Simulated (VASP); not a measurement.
All values below come from PBE GGA, VASP's PBE PAW potentials (set 64) (plane waves; VASP).

VASP input:

**INCAR**
```
! general
SYSTEM  = Mg2Ge
PREC    = Accurate
ENCUT   = 400
LREAL   = .FALSE.
LASPH   = .TRUE.

! electronic loop
EDIFF   = 1E-6
NELM    = 100
ALGO    = Normal
LMAXMIX = 4

! smearing
ISMEAR  = 0
SIGMA   = 0.05

! functional
GGA     = PE

! ions
ISIF    = 2

! output
LWAVE   = .FALSE.
LCHARG  = .FALSE.
```

File KPOINTS:
```
Automatic mesh
0
gamma
 5 5 5
```

### POSCAR
```
Mg2Ge
6.5465220
  0.0000000000   0.5000000000   0.4924599658
  0.4948927079   0.0000000000   0.4924599658
  0.4948927079   0.5000000000   0.0000000000
Mg Ge
2 1
Cartesian
  0.2474463540   0.2500000000   0.2462299829
  0.7423390619   0.7500000000   0.7386899486
  0.0122891757  -0.0000000000  -0.0000000000
```

POTCAR, in this order: Mg Ge_d (PBE.64 set). Program: vasp_std.

### Question
Estimate the energy per atom (σ→0), pressure.

### Answer

```
Item                            Value
---------------------  --------------
energy per atom (σ→0)  -2.756 eV/atom
pressure                    -1.79 GPa
```

**OSZICAR**
```
...
DAV:   6    -0.834990382836E+01    0.42585E+00   -0.60983E-01   877   0.440E+00    0.169E+00
DAV:   7    -0.826566596877E+01    0.84238E-01   -0.30527E-01   892   0.383E+00    0.553E-01
DAV:   8    -0.826680120848E+01   -0.11352E-02   -0.19666E-02   832   0.238E+00    0.129E-01
DAV:   9    -0.826672494400E+01    0.76264E-04   -0.14519E-03   932   0.718E-01    0.276E-02
DAV:  10    -0.826675187000E+01   -0.26926E-04   -0.85510E-05   762   0.891E-02    0.118E-02
DAV:  11    -0.826676230998E+01   -0.10440E-04   -0.20499E-05   812   0.517E-02    0.394E-03
DAV:  12    -0.826676233370E+01   -0.23721E-07   -0.23287E-06   802   0.184E-02
   1 F= -.82667623E+01 E0= -.82667623E+01  d E =-.211463E-09
```

The compound is Mg2Ge in the antifluorite structure. The cell was not relaxed at this level, atoms are displaced from their ideal sites.
